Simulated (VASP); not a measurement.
# Cu3Sb (P6/mmm) in VASP: single point with PBE

Aim: the single point of Cu3Sb with PBE.

Everything below comes from runs of VASP 6.6.1. Logs are shortened: lines on timing, memory, paths and dates and some standing lists are left out, and cuts for length are marked.

### Step 1. The cell of the first run

It takes space group P6/mmm (No. 191, hexagonal). Conventional cell: a = 4.916 Å, b = 4.916 Å, c = 3.148 Å, α = 90.00°, β = 90.00°, γ = 120.00°. Cu (site symmetry mmm) is surrounded by 4 Cu at 2.46 Å. Sb (site symmetry 6/mmm) has 12 Cu at 2.92 Å and 2 Sb at 3.15 Å as nearest neighbours.

The cell was built by a generator and needn't be a form met in nature.

### Step 2. Single point, PBE (random cell by space group and Wyckoff sites (P6/mmm, No. 191))

Input file INCAR:

```
PREC = Accurate
ENCUT = 520
EDIFF = 1E-7
ISMEAR = 0
SIGMA = 0.1
LREAL = False
LASPH = True
NELM = 100
ALGO = Fast
ISIF = 2
LWAVE = False
LCHARG = False
GGA = PE
NBANDS = 27
```

Input file KPOINTS:

```
Automatic mesh
0
Gamma
  12 12 16
```

Input file POSCAR:

```
Cu3Sb
1.0
    4.9160048111      0.0000000000      0.0000000000
   -2.4580024055      4.2573850515      0.0000000000
    0.0000000000      0.0000000000      3.1484395663
Cu Sb
3 1
Direct
    0.5000000000      0.0000000000      0.5000000000
    0.0000000000      0.5000000000      0.5000000000
    0.5000000000      0.5000000000      0.5000000000
    0.0000000000      0.0000000000      0.0000000000
```

Potentials or basis: VASP PAW PBE potentials, release 64 (Cu, Sb).

Run with:

```
cat potpaw_PBE.64/Cu/POTCAR potpaw_PBE.64/Sb/POTCAR > POTCAR
mpirun -np 1 vasp_std > vasp.out
```

OUTCAR:

```text
PREC = Accurate
   ENCUT = 520
   EDIFF = 1E-7
   ISMEAR = 0
   LREAL = False
   LASPH = True
   NELM = 100
   ISIF = 2
   GGA = PE

 ion  position               nearest neighbor table
   1  0.500  0.000  0.500-   3 2.46   3 2.46   2 2.46   2 2.46   4 2.92   4 2.92   4 2.92   4 2.92

   2  0.000  0.500  0.500-   1 2.46   1 2.46   3 2.46   3 2.46   4 2.92   4 2.92   4 2.92   4 2.92

   3  0.500  0.500  0.500-   1 2.46   1 2.46   2 2.46   2 2.46   4 2.92   4 2.92   4 2.92   4 2.92

   4  0.000  0.000  0.000-   2 2.92   2 2.92   2 2.92   2 2.92   3 2.92   3 2.92   3 2.92   3 2.92
                             1 2.92   1 2.92   1 2.92   1 2.92

  LATTYP: Found a hexagonal cell.
 ALAT       =     4.9160048111
 C/A-ratio  =     0.6404468033

  Lattice vectors:

 A1 = (   4.9160048111,   0.0000000000,   0.0000000000)
 A2 = (  -2.4580024055,   4.2573850515,   0.0000000000)
 A3 = (   0.0000000000,   0.0000000000,   3.1484395663)

Analysis of symmetry for initial positions (statically):
=====================================================================
 Subroutine PRICEL returns:
 Original cell was already a primitive cell.

 Routine SETGRP: Setting up the symmetry group for a
 hexagonal supercell.

 Subroutine GETGRP returns: Found 24 space group operations
 (whereof 24 operations were pure point group operations)
 out of a pool of 24 trial point group operations.

The static configuration has the point symmetry D_6h.

Analysis of symmetry for dynamics (positions and initial velocities):
=====================================================================
 Subroutine PRICEL returns:
 Original cell was already a primitive cell.

 Routine SETGRP: Setting up the symmetry group for a
 hexagonal supercell.

 Subroutine GETGRP returns: Found 24 space group operations
 (whereof 24 operations were pure point group operations)
 out of a pool of 24 trial point group operations.

The dynamic configuration has the point symmetry D_6h.

 Subroutine INISYM returns: Found 24 space group operations
 (whereof 24 operations are pure point group operations),
 and found     1 'primitive' translations

----------------------------------------------------------------------------------------

                                     Primitive cell
[... 93 lines left out ...]
   ENCUT  =  520.0 eV  38.22 Ry    6.18 a.u.   9.14  9.14  5.85*2*pi/ulx,y,z
   NELM   =    100;   NELMIN=  2; NELMDL= -5     # of ELM steps
   EDIFF  = 0.1E-06   stopping-criterion for ELM
   LREAL  =      F    real-space projection
   EDIFFG = 0.1E-05   stopping-criterion for IOM
   NSW    =      0    number of steps for IOM
   IBRION =     -1    ionic relax: 0-MD 1-quasi-New 2-CG
   NFREE  =      0    steps in history (QN), initial steepest desc. (CG)
   ISIF   =      2    stress and relaxation
   ISYM   =      2    0-nonsym 1-usesym 2-fastsym
   POTIM  = 0.5000    time-step for ionic-motion
   TEBEG  =    0.0;   TEEND  =   0.0 temperature during run
   PSTRESS=    0.0 pullay stress
   NELECT =      38.0000    total number of electrons
   NUPDOWN=      -1.0000    fix difference up-down
   EMIN   =  10.00;   EMAX   =-10.00  energy-range for DOS
   EFERMI =   0.00;   METHOD = LEGACY
   ISMEAR =     0;   SIGMA  =   0.10  broadening in eV -4-tet -1-fermi 0-gaus
   EFERMI_NEDOS =   21; number of points for ismear=-14 and -15
   IALGO  =     68    algorithm
   IMIX   =      4    mixing-type and parameters
     AMIX     =   0.40;   BMIX     =  1.00
     AMIX_MAG =   1.60;   BMIX_MAG =  1.00
  volume/ion in A,a.u.               =      16.47       111.17
  Fermi-wavevector in a.u.,A,eV,Ry     =   1.362655  2.575044 25.263678  1.856828
  Thomas-Fermi vector in A             =   2.489126
   LORBIT       =      0    0 simple, 1 ext, 2 COOP (PROOUT), +10 PAW based schemes
   GGA     = PE    functional components
   LHFCALC =     F    Hartree Fock is set to
   AEXX    =    0.0000 exact exchange contribution
   IVDW    =     0    specifies the selected vdW correction
   LEPSILON=     F    determine dielectric tensor
   LRPA    =     F    only Hartree local field effects (RPA)
 non-spin polarized calculation
 RMM-DIIS sequential band-by-band and
 Gauss-broadening in eV      SIGMA  =   0.10
  energy-cutoff  :      520.00
  volume of cell :       65.89
 maximum number of plane-waves:      1798
 NGX is ok and might be reduce to    40
   NGX = 19   NGY = 19   NGZ = 11

 number of electron      37.9999973 magnetization

 Free energy of the ion-electron system (eV)
  ---------------------------------------------------
  ext. energy  EPLUGINS =         0.00000000
  ---------------------------------------------------
  free energy    TOTEN  =       -14.14057743 eV

  energy without entropy =      -14.13154302  energy(sigma->0) =      -14.13606022

 E-fermi :   7.4325     XC(G=0): -11.3331

 val. band max:        7.4321863202   @ k =   0.0833   0.0833   0.1875
 cond. band min:       7.4369266216   @ k =   0.2500   0.1667   0.5000
 fundamental gap:      0.0047403014
 Fermi energy:         7.4325456472

 k-point     1 :       0.0000    0.0000    0.0000
  band No.  band energies     occupation
      1      -4.4911      2.00000
      2       2.2972      2.00000
      3       3.4628      2.00000
      4       3.4628      2.00000
      5       3.8761      2.00000
      6       4.0528      2.00000
[... 709 lines left out ...]
     26      16.2022      0.00000
     27      16.2170      0.00000

 [... further k-points ...]

------------------------ aborting loop because EDIFF is reached ----------------------------------------

  FORCE on cell =-STRESS in cart. coord.  units (eV):
  Direction    XX          YY          ZZ          XY          YZ          ZX
  --------------------------------------------------------------------------------------
  -------------------------------------------------------------------------------------
  Total        0.1411402      0.1411402     -0.0008190      0.0000000      0.0000000     -0.0000000
  in kB        3.4317102      3.4317102     -0.0199145      0.0000000      0.0000000     -0.0000000
  external PRESSURE =       2.2811686 kB  Pullay stress =       0.0000000 kB

 VOLUME and BASIS-vectors are now :
 -----------------------------------------------------------------------------
  energy-cutoff  :      520.00
  volume of cell :       65.89
      direct lattice vectors                 reciprocal lattice vectors
     4.916004811  0.000000000  0.000000000     0.203417213  0.117442983  0.000000000
    -2.458002405  4.257385052  0.000000000     0.000000000  0.234885966  0.000000000
     0.000000000  0.000000000  3.148439566     0.000000000  0.000000000  0.317617658

 POSITION                                       TOTAL-FORCE (eV/Angst)
 -----------------------------------------------------------------------------------
      2.45800      0.00000      1.57422         0.000000      0.000000      0.000000
     -1.22900      2.12869      1.57422        -0.000000      0.000000      0.000000
      1.22900      2.12869      1.57422        -0.000000      0.000000      0.000000
      0.00000      0.00000      0.00000         0.000000      0.000000      0.000000
 -----------------------------------------------------------------------------------
    total drift:                               -0.000000      0.000000     -0.000000

  FREE ENERGIE OF THE ION-ELECTRON SYSTEM (eV)
  ---------------------------------------------------
  free  energy   TOTEN  =       -14.1405774287 eV

  energy  without entropy=      -14.1315430157  energy(sigma->0) =      -14.13606022
```

OSZICAR:

```text
N       E                     dE             d eps       ncg     rms          rms(c)
DAV:   1     0.272070476667E+03    0.27207E+03   -0.16322E+04  9290   0.197E+03
DAV:   2     0.273286425585E+01   -0.26934E+03   -0.26050E+03  9240   0.349E+02
DAV:   3    -0.159826468759E+02   -0.18716E+02   -0.17962E+02 10812   0.129E+02
DAV:   4    -0.164614364840E+02   -0.47879E+00   -0.47663E+00 13020   0.230E+01
[... 16 lines left out ...]
RMM:  21    -0.141405885694E+02    0.85648E-05   -0.38719E-06 11773   0.257E-02    0.385E-02
RMM:  22    -0.141405810851E+02    0.74842E-05   -0.76379E-06 14874   0.354E-02    0.196E-02
RMM:  23    -0.141405781641E+02    0.29210E-05   -0.36874E-06 11305   0.263E-02    0.733E-03
RMM:  24    -0.141405774294E+02    0.73475E-06   -0.17859E-06 10334   0.164E-02    0.198E-03
RMM:  25    -0.141405774287E+02    0.70304E-09   -0.33811E-07  6400   0.565E-03
   1 F= -.14140577E+02 E0= -.14136060E+02  d E =-.903441E-02
```

stdout:

```text
POSCAR found type information on POSCAR CuSb
 POSCAR found :  2 types and       4 ions
 scaLAPACK will be used
 LDA part: xc-table for (Slater+PW92), standard interpolation
 POSCAR, INCAR and KPOINTS ok, starting setup
 FFT: planning ... GRIDC
 FFT: planning ... GRID_SOFT
 FFT: planning ... GRID
 WAVECAR not read
 entering main loop
WARNING in EDDRMM: call to ZHEGV failed, returncode =   6  3     26
```

Run time: 6.4 min. Hardware: 1 thread of Intel Xeon Platinum 8488C (Sapphire Rapids), shared host; peak memory 0.39 GiB.

What came out:

```
Free energy            : -14.1406 eV
Pressure               : 0.2 GPa
Band gap on the k mesh : none (metal or under the smearing width)
```

Stress tensor (GPa, compression positive):
```
0.34 0.00 0.00
0.00 0.34 0.00
0.00 0.00 0.00
```

Levels at points of the mesh, in eV from the Fermi level:
| k point | band 15 | band 16 | band 17 | band 18 | band 19 | band 20 | band 21 | band 22 | band 23 | band 24 |
| --- | --- | --- | --- | --- | --- | --- | --- | --- | --- | --- |
| (0.00, 0.00, 0.00) | -2.17 | -1.93 | -1.93 | -1.41 | -1.07 | 0.02 | 2.65 | 2.65 | 2.90 | 7.93 |
| (0.50, 0.00, 0.00) | -2.46 | -2.20 | -1.97 | -1.93 | -0.96 | 4.22 | 4.64 | 5.26 | 6.18 | 6.37 |
| (0.00, 0.00, 0.50) | -1.84 | -1.84 | -1.41 | 1.48 | 1.72 | 1.72 | 2.09 | 2.09 | 2.17 | 2.42 |
| (0.50, 0.00, 0.50) | -2.07 | -2.03 | -1.86 | -1.82 | -1.21 | 0.45 | 0.76 | 2.28 | 2.86 | 7.28 |
